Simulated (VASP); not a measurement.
# A VASP study of TaTeI (PBE + D3(BJ)): structure first, properties next, part 3 of 5

Aim: relax TaTeI, then compute properties on the relaxed cell. The cell is invented: other elements were put on sites of a known structure type. It may not be a known or stable phase.

VASP 6.6.1, plane waves and PAW; the level of theory is named at each step.

So far. Step 3 (Relaxing cell and atoms (PBE + D3(BJ))): It ends with forces that vanish by symmetry and a pressure of -0.04 GPa. Step 4 (Density, ELF and potential (PBE + D3(BJ))): In this run the pressure is -0.06 GPa, small enough to go on.

## (5) Band structure (PBE + D3(BJ))

Level of this step: PBE with D3(BJ); plane waves and PAW (Ta_pv, Te, I); invented cell (VASP).

Levels along the symmetry lines show where the bands peak and cross; KPOINTS_OPT computes them in the converged potential.

File INCAR:

```
SYSTEM = TaTeI
PREC = Accurate
ENCUT = 400
EDIFF = 1E-06
NELM = 100
ISMEAR = 0
SIGMA = 0.05
LREAL = .FALSE.
ALGO = Normal
GGA = PE
IVDW = 12
NBANDS = 25
LORBIT = 11
LWAVE = .FALSE.
LCHARG = .FALSE.
```

File POSCAR:

```
TaTeI
1.0
    5.1666381252     -0.0000000002      0.0000000000
   -2.5833190681      4.4744398746      0.0000000000
    0.0000000000      0.0000000000      3.1925865917
Ta Te I
1 1 1
Direct
    0.0000000000      0.0000000000      0.0000000000
    0.6666666700      0.3333333300      0.5000000000
    0.3333333300      0.6666666700      0.5000000000
```

File KPOINTS:

```
Automatic mesh
0
Gamma
5 5 7
0 0 0
```

File KPOINTS_OPT:

```
Line mode
16
Line-mode
Reciprocal
  0.00000000   0.00000000   0.00000000 GAMMA
  0.50000000   0.00000000   0.00000000 M

  0.50000000   0.00000000   0.00000000 M
  0.33333333   0.33333333   0.00000000 K

  0.33333333   0.33333333   0.00000000 K
  0.00000000   0.00000000   0.00000000 GAMMA

  0.00000000   0.00000000   0.00000000 GAMMA
  0.00000000   0.00000000   0.50000000 A

  0.00000000   0.00000000   0.50000000 A
  0.50000000   0.00000000   0.50000000 L

  0.50000000   0.00000000   0.50000000 L
  0.33333333   0.33333333   0.50000000 H

  0.33333333   0.33333333   0.50000000 H
  0.00000000   0.00000000   0.50000000 A

  0.50000000   0.00000000   0.50000000 L
  0.50000000   0.00000000   0.00000000 M

  0.33333333   0.33333333   0.00000000 K
  0.33333333   0.33333333   0.50000000 H
```

PAW data sets: Ta_pv, Te and I (PBE family, release 64).

The run is started by

```console
> mpirun -np 1 vasp_std
```

Log:

```text
[... set-up lines as in an earlier step ...]
 entering main loop
       N       E                     dE             d eps       ncg     rms          rms(c)
DAV:   1     0.133454869721E+03    0.13345E+03   -0.92865E+03  1000   0.692E+02
DAV:   2    -0.714671334628E+01   -0.14060E+03   -0.13497E+03  1297   0.193E+02
DAV:   3    -0.132448457930E+02   -0.60981E+01   -0.60261E+01  1208   0.380E+01
DAV:   4    -0.133249147533E+02   -0.80069E-01   -0.80038E-01  1239   0.474E+00
DAV:   5    -0.133266439609E+02   -0.17292E-02   -0.17292E-02  1234   0.712E-01    0.186E+01
DAV:   6    -0.126981343994E+02    0.62851E+00   -0.43540E+00  1111   0.689E+00    0.102E+01
DAV:   7    -0.125550992927E+02    0.14304E+00   -0.18425E+00  1103   0.361E+00    0.660E+00
DAV:   8    -0.124764305574E+02    0.78669E-01   -0.47917E-01  1175   0.248E+00    0.161E+00
DAV:   9    -0.124718422465E+02    0.45883E-02   -0.22734E-02  1121   0.584E-01    0.599E-01
DAV:  10    -0.124715333032E+02    0.30894E-03   -0.94467E-04  1269   0.142E-01    0.289E-01
DAV:  11    -0.124713594444E+02    0.17386E-03   -0.50514E-04  1132   0.103E-01    0.542E-02
DAV:  12    -0.124713504730E+02    0.89714E-05   -0.59983E-05  1287   0.264E-02    0.208E-02
DAV:  13    -0.124713482826E+02    0.21904E-05   -0.52574E-06  1173   0.998E-03    0.105E-02
DAV:  14    -0.124713486238E+02   -0.34125E-06   -0.49600E-07   654   0.274E-03
   1 F= -.14070258E+02 E0= -.14064795E+02  d E =-.109245E-01
 Start KPOINTS_OPT (optional k-point list driver)
k-point batch [1-20\144]
       N       E                     dE             ncg
DAV:   1     0.794165872479E+03   -0.37329E+04     1008
DAV:   2    -0.202422661044E+04   -0.28184E+04     1262
DAV:   3    -0.214154604268E+04   -0.11732E+03     1258
DAV:   4    -0.214319106378E+04   -0.16450E+01     1224
DAV:   5    -0.214323155668E+04   -0.40493E-01     1301
DAV:   6    -0.214323296543E+04   -0.14088E-02     1336
DAV:   7    -0.214323301506E+04   -0.49630E-04     1245
DAV:   8    -0.214323301701E+04   -0.19481E-05     1096
DAV:   9    -0.214323301708E+04   -0.70355E-07      828
[...]
k-point batch [141-144\144]
       N       E                     dE             ncg
DAV:   1     0.858485403452E+04   -0.31378E+04      200
DAV:   2     0.803488649620E+04   -0.54997E+03      244
DAV:   3     0.801049418945E+04   -0.24392E+02      238
DAV:   4     0.801016946915E+04   -0.32472E+00      221
DAV:   5     0.801016178040E+04   -0.76888E-02      237
DAV:   6     0.801016149876E+04   -0.28164E-03      263
DAV:   7     0.801016148998E+04   -0.87748E-05      245
DAV:   8     0.801016148973E+04   -0.25089E-06      191
```

Run time: 2.3 min. Hardware: 1 MPI rank of Intel Xeon Platinum 8488C (Sapphire Rapids), shared host; peak memory 0.21 GiB.

From OUTCAR (step 5):

```text
   k-points           NKPTS =     20   k-points in BZ     NKDIM =     20   number of bands    NBANDS=     25

   NELECT =      24.0000    total number of electrons

 E-fermi :   8.5835

 k-point     1 :       0.0000    0.0000    0.0000
  band No.  band energies     occupation
    ...
      7       1.7969      2.00000
      8       5.4776      2.00000
      9       5.4776      2.00000
     10       5.5599      2.00000
     11       7.5538      2.00000
     12       8.7692      0.00000
     13       9.9384      0.00000
     14       9.9384      0.00000
     15       9.9703      0.00000
     16       9.9703      0.00000
    ...

 Edisp (eV)   -1.59891

  Total      -0.01844    -0.01844    -0.03533     0.00000     0.00000     0.00000
  in kB      -0.40020    -0.40020    -0.76685     0.00000     0.00000     0.00000
  external pressure =       -0.52 kB  Pullay stress =        0.00 kB

 POSITION                                       TOTAL-FORCE (eV/Angst)
 -----------------------------------------------------------------------------------
      0.00000      0.00000      0.00000         0.000000     -0.000000      0.000000
      2.58332      1.49148      1.59629        -0.000000      0.000000      0.000000
     -0.00000      2.98296      1.59629         0.000000     -0.000000      0.000000
 -----------------------------------------------------------------------------------
    total drift:                                0.000006     -0.000003     -0.000000

  FREE ENERGIE OF THE ION-ELECTRON SYSTEM (eV)
  ---------------------------------------------------
  free  energy   TOTEN  =       -14.0702575804 eV

  energy  without entropy=      -14.0593330536  energy(sigma->0) =      -14.06479532

[... 8 parts as in an earlier step ...]

[... 8 further parts left out ...]
```

Spin-orbit coupling is off here; with elements this heavy it splits and shifts levels by tenths of an eV or more.

This step gave:

| Item | Value |
| --- | --- |
| bands | 25 |
| pressure | -0.05224 GPa |

The electronic bands at the labelled points (eV, zero at the Fermi level; # counts the bands kept):

```
          point     #3     #4     #5     #6     #7     #8     #9   #10
              Γ  -3.11  -3.11  -3.02  -1.03   0.19   1.35   1.35  1.39
0.47 of the way  -4.14  -2.72  -1.81  -1.05   0.82   1.36   1.47  1.64
              M  -2.25  -2.08  -1.57  -1.01   0.06   1.12   1.33  1.65
0.53 of the way  -3.10  -2.11  -0.94  -0.66   0.13   0.60   0.90  1.87
              K  -3.51  -2.41  -0.88   0.26   0.29   0.37   0.43  0.96
0.53 of the way  -4.39  -2.38  -1.79  -1.04   0.76   1.14   1.68  1.68
              Γ  -3.11  -3.11  -3.02  -1.03   0.19   1.35   1.35  1.39
0.47 of the way  -5.00  -3.16  -3.16  -1.40  -1.06   0.59   0.59  1.48
              A  -5.09  -4.19  -3.31  -3.31  -1.02  -1.02   2.21  2.57
0.47 of the way  -4.92  -4.86  -2.05  -1.80  -0.71   0.08   0.28  0.54
              L  -5.79  -4.21  -1.20  -1.16  -0.04   0.00   0.87  1.03
0.47 of the way  -5.78  -3.96  -1.84  -1.54   0.05   0.31   0.70  0.98
              H  -5.78  -3.29  -2.80  -1.93   0.33   0.35   0.66  1.49
0.47 of the way  -5.23  -4.61  -1.59  -0.90  -0.72  -0.31  -0.08  0.54
              A  -5.09  -4.19  -3.31  -3.31  -1.02  -1.02   2.21  2.57
      jump to L  -5.79  -4.21  -1.20  -1.16  -0.04   0.00   0.87  1.03
0.47 of the way  -4.78  -3.34  -1.45  -1.23  -0.24   0.18   0.35  0.90
              M  -2.25  -2.08  -1.57  -1.01   0.06   1.12   1.33  1.65
      jump to K  -3.51  -2.41  -0.88   0.26   0.29   0.37   0.43  0.96
0.53 of the way  -4.11  -3.01  -2.98  -0.55  -0.37   0.17   0.25  1.22
              H  -5.78  -3.29  -2.80  -1.93   0.33   0.35   0.66  1.49
```

Of the projections kept (Ta, Te, I), the largest for each band there; the rest of the weight can lie on other orbitals:

```
point       #3       #4       #5       #6       #7       #8       #9      #10
    Γ  Te 0.50  Te 0.50  Ta 0.92   I 0.82  Ta 0.83  Ta 0.87  Ta 0.87  Ta 0.99
    M  Ta 0.55  Ta 0.60  Te 0.42   I 0.72  Ta 0.89  Te 0.42  Ta 0.98  Ta 0.61
    K  Te 0.73  Ta 0.83   I 0.81  Ta 0.51  Ta 0.85  Ta 0.60  Ta 0.84  Te 0.57
    Γ  Te 0.50  Te 0.50  Ta 0.92   I 0.82  Ta 0.83  Ta 0.87  Ta 0.87  Ta 0.99
    A   I 0.73  Te 0.55  Ta 0.56  Ta 0.56  Ta 0.91  Ta 0.91  Ta 0.84  Ta 0.70
    L  Te 0.80   I 0.56  Ta 0.55  Ta 0.86  Ta 0.98  Ta 0.69  Ta 0.42  Te 0.61
```

There is no gap at this level.

## (6) Density of states (PBE + D3(BJ))

Here the states are counted by energy and projected on the atoms. The mesh is finer than in the run before.

Edit INCAR of step 5 so:

```diff
@@ -5,3 +5,3 @@
 NELM = 100
-ISMEAR = 0
+ISMEAR = -5
 SIGMA = 0.05
@@ -15 +15,2 @@
 LCHARG = .FALSE.
+NEDOS = 2001
```

POSCAR is that of step 5.

File KPOINTS:

```
Automatic mesh
0
Gamma
8 8 10
0 0 0
```

The run is started by

```console
> mpirun -np 1 vasp_std
```

Log:

```text
[... set-up lines as in an earlier step ...]
 entering main loop
       N       E                     dE             d eps       ncg     rms          rms(c)
DAV:   1     0.130899979428E+03    0.13090E+03   -0.93400E+03  3008   0.691E+02
DAV:   2    -0.724152292087E+01   -0.13814E+03   -0.13305E+03  3787   0.191E+02
DAV:   3    -0.132272033683E+02   -0.59857E+01   -0.59166E+01  3691   0.377E+01
DAV:   4    -0.133058507272E+02   -0.78647E-01   -0.78609E-01  3572   0.467E+00
DAV:   5    -0.133075181460E+02   -0.16674E-02   -0.16677E-02  3796   0.699E-01    0.182E+01
DAV:   6    -0.127859628011E+02    0.52156E+00   -0.52529E+00  3366   0.706E+00    0.100E+01
DAV:   7    -0.125840602671E+02    0.20190E+00   -0.20283E+00  3279   0.382E+00    0.670E+00
DAV:   8    -0.125170446357E+02    0.67016E-01   -0.39993E-01  3519   0.237E+00    0.155E+00
DAV:   9    -0.125158610700E+02    0.11836E-02   -0.90076E-03  3441   0.440E-01    0.894E-01
DAV:  10    -0.125147738846E+02    0.10872E-02   -0.67660E-03  3545   0.306E-01    0.127E-01
DAV:  11    -0.125147345595E+02    0.39325E-04   -0.16970E-04  3515   0.563E-02    0.716E-02
DAV:  12    -0.125147384235E+02   -0.38639E-05   -0.20835E-05  3759   0.182E-02    0.282E-02
DAV:  13    -0.125147380481E+02    0.37536E-06   -0.22001E-06  2863   0.794E-03
   1 F= -.14113647E+02 E0= -.14113647E+02  d E =0.000000E+00
 -----------------------------------------------------------------------------
|                                                                             |
|           W    W    AA    RRRRR   N    N  II  N    N   GGGG   !!!           |
|           W    W   A  A   R    R  NN   N  II  NN   N  G    G  !!!           |
|           W    W  A    A  R    R  N N  N  II  N N  N  G       !!!           |
|           W WW W  AAAAAA  RRRRR   N  N N  II  N  N N  G  GGG   !            |
|           WW  WW  A    A  R   R   N   NN  II  N   NN  G    G                |
|           W    W  A    A  R    R  N    N  II  N    N   GGGG   !!!           |
|                                                                             |
|     Tetrahedron method does not include variations of the Fermi             |
|     occupations, so forces and stress will be inaccurate. We suggest        |
|     using a different smearing scheme ISMEAR = 1 or 2 for metals in         |
|     relaxations.                                                            |
|                                                                             |
 -----------------------------------------------------------------------------
```

The job ended after 84 s (1 MPI rank; peak memory 0.24 GiB).

OUTCAR, selected parts (step 6):

```text
   k-points           NKPTS =     60   k-points in BZ     NKDIM =     60   number of bands    NBANDS=     25

   NELECT =      24.0000    total number of electrons

 E-fermi :   8.6731

 k-point     1 :       0.0000    0.0000    0.0000
  band No.  band energies     occupation
    ...
      7       1.7915      2.00000
      8       5.4690      2.00000
      9       5.4690      2.00000
     10       5.5345      2.00000
     11       7.5477      2.00000
     12       8.7924      0.00000
     13       9.9883      0.00000
     14       9.9883      0.00000
     15       9.9898      0.00000
     16       9.9898      0.00000
    ...

 Edisp (eV)   -1.59891

  Total      -0.03307    -0.03307    -0.95700     0.00000    -0.00000     0.00000
  in kB      -0.71791    -0.71791   -20.77471     0.00000    -0.00000     0.00000
  external pressure =       -7.40 kB  Pullay stress =        0.00 kB

 POSITION                                       TOTAL-FORCE (eV/Angst)
 -----------------------------------------------------------------------------------
      0.00000      0.00000      0.00000        -0.000000      0.000000      0.000000
      2.58332      1.49148      1.59629         0.000000     -0.000000      0.000000
     -0.00000      2.98296      1.59629        -0.000000      0.000000      0.000000
 -----------------------------------------------------------------------------------
    total drift:                                0.000006     -0.000003     -0.000000

  FREE ENERGIE OF THE ION-ELECTRON SYSTEM (eV)
  ---------------------------------------------------
  free  energy   TOTEN  =       -14.1136470047 eV

  energy  without entropy=      -14.1136470047  energy(sigma->0) =      -14.11364700

[... 6 parts as in an earlier step ...]

[... 10 further parts left out ...]
```

The DOS at the Fermi level is high for the number of transition-metal atoms. It is one value on this mesh and may be a narrow spike; if it stands, a magnetic instability is possible, which a run without spin can't show. With tetrahedra the forces and stress of a metal are not exact derivatives of the energy.

Numbers from this step:

| Property | Result |
| --- | --- |
| SCF cycles | 13 |
| irreducible k-points | 60 |
| free energy (TOTEN) | -14.11 eV |
| Fermi energy | 8.673 eV |
| pressure | -0.7404 GPa |
| DOS at the Fermi level | 2.979 states/eV/cell |

The density of states has structure finer than the step of the table below, so its rows give means over 0.5 eV, whole bins alone (the curve runs from -12.0 to 3.74 eV). Peaks (eV: height): total 0.10: 4.51, 0.42: 5.28, 0.90: 4.71, 1.62: 4.49; Ta d 0.10: 2.38, 0.42: 2.73, 0.90: 2.41, 1.38: 2.27; Te p -2.07: 0.604, 1.62: 0.583, 2.05: 0.621, 2.53: 0.565; I p -6.84: 0.665, -6.28: 0.626, -5.99: 0.660, -2.07: 0.676; I d 0.42: 0.0561, 0.90: 0.0557, 1.62: 0.0655, 2.05: 0.0536.

States under -12.0 eV and over 3.7 eV are left out. Density of states against energy, zero at the Fermi level; means over each step; values in states/eV/cell:

```
energy (eV)    total     Ta d     Te p      I p      I d     Te s
      -11.5    0.906  0.00417  0.00755   0.0254  0.00129    0.520
      -11.0    0.406  0.00118  0.00392  0.00923   4.9e-4    0.229
      -10.5    0.182   2.5e-4  0.00157  0.00272   1.8e-4    0.104
      -10.0   0.0316        0   1.5e-4   2.4e-4        0   0.0186
       -9.5        0        0        0        0        0        0
       -9.0        0        0        0        0        0        0
       -8.5  0.00757   7.7e-6   9.6e-4  0.00155        0   1.7e-5
       -8.0    0.341  0.00126   0.0433   0.0749   2.2e-4  0.00128
       -7.5    0.954  0.00820    0.120    0.239  0.00124  0.00385
       -7.0     1.91   0.0335    0.222    0.552  0.00340  0.00461
       -6.5     1.50   0.0401    0.183    0.431  0.00350   0.0130
       -6.0     1.93   0.0534    0.237    0.533  0.00645   0.0366
       -5.5     1.72   0.0512    0.268    0.411  0.00740   0.0365
       -5.0     1.46   0.0638    0.222    0.364  0.00634   0.0394
       -4.5     1.25   0.0650    0.177    0.299  0.00678   0.0516
       -4.0     1.58    0.111    0.225    0.303   0.0140   0.0491
       -3.5     1.46    0.129    0.267    0.208   0.0157   0.0301
       -3.0     1.35    0.187    0.227    0.174   0.0181   0.0118
       -2.5     2.02    0.340    0.310    0.295   0.0228   0.0274
       -2.0     2.63    0.572    0.341    0.404   0.0242   0.0447
       -1.5     2.20    0.513    0.255    0.337   0.0212   0.0291
       -1.0     1.85    0.521    0.141    0.250   0.0226   0.0143
       -0.5     2.62     1.06    0.169    0.154   0.0301   0.0303
        0.0     3.29     1.65    0.157    0.158   0.0344   0.0320
        0.5     4.30     2.23    0.220    0.236   0.0446   0.0380
        1.0     4.04     2.10    0.284    0.248   0.0472   0.0149
        1.5     3.73     1.66    0.456    0.315   0.0539   0.0103
        2.0     3.11     1.09    0.536    0.349   0.0479  0.00691
        2.5     2.39    0.693    0.483    0.218   0.0364  0.00362
        3.0    0.759    0.143    0.103   0.0611   0.0213   6.2e-4
```

The finer mesh and the other smearing move the Fermi level by +0.09 eV from the 5×5×7 run, one measure of the sampling error in the zero of the bands above. Of the states within 0.3 eV of the Fermi level, the largest shares in the PAW spheres are Ta d 50 %. The rest lies in smaller channels or between the spheres.

(Continued in part 4 of 5.)

[Lines on the potential files, build, host, timing and source positions are cut from VASP's logs without a mark.]

[Logs are printed without paths, hosts, clocks, repeated set-up lines and the standing remarks that a program may print on its own settings, such as how far it seeks lower states.]

[Hosts, paths, dates, database ids (printed as entryN), source tags and the programs' standing remarks are cut or masked in the printed files.]

[A measured line is paired with the nearest computed mode of its activity, which favours agreement.]

[In band tables of VASP the shares of atoms and orbitals are scaled to a sum of 1 inside the atoms' spheres.]
